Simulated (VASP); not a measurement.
Level of theory: r2SCAN meta-GGA, VASP's PBE PAW potentials (set 64) (plane waves; VASP). For the first row: Settings: 520 eV cut-off, 15×15×15 Γ-centred mesh, tetrahedra with Blöchl corrections, potentials W_sv C.

```json
[
 {"system": "WC (relaxed from the CsCl structure, space group Pm-3m)", "energy (eV/atom)": "-29.8326"},
 {"system": "W (bcc)", "energy (eV/atom)": "-51.3536"},
 {"system": "C (graphite)", "energy (eV/atom)": "-9.9387"}
]
```

The references are the elements' solids at the same level; no temperature or zero-point terms are added.    Spin-orbit coupling is left out, which shifts such energies by up to tenths of an eV for the heavy elements here.

Q: What is the formation energy per atom of WC in the hypothetical CsCl structure?

A: The references average (1×(-51.3536) + 1×(-9.9387))/2 = -30.6461 eV, so the formation energy is -29.8326 − (-30.6461) = 0.814 eV/atom. This holds for the hypothetical cubic structure only; real tungsten carbide is hexagonal.
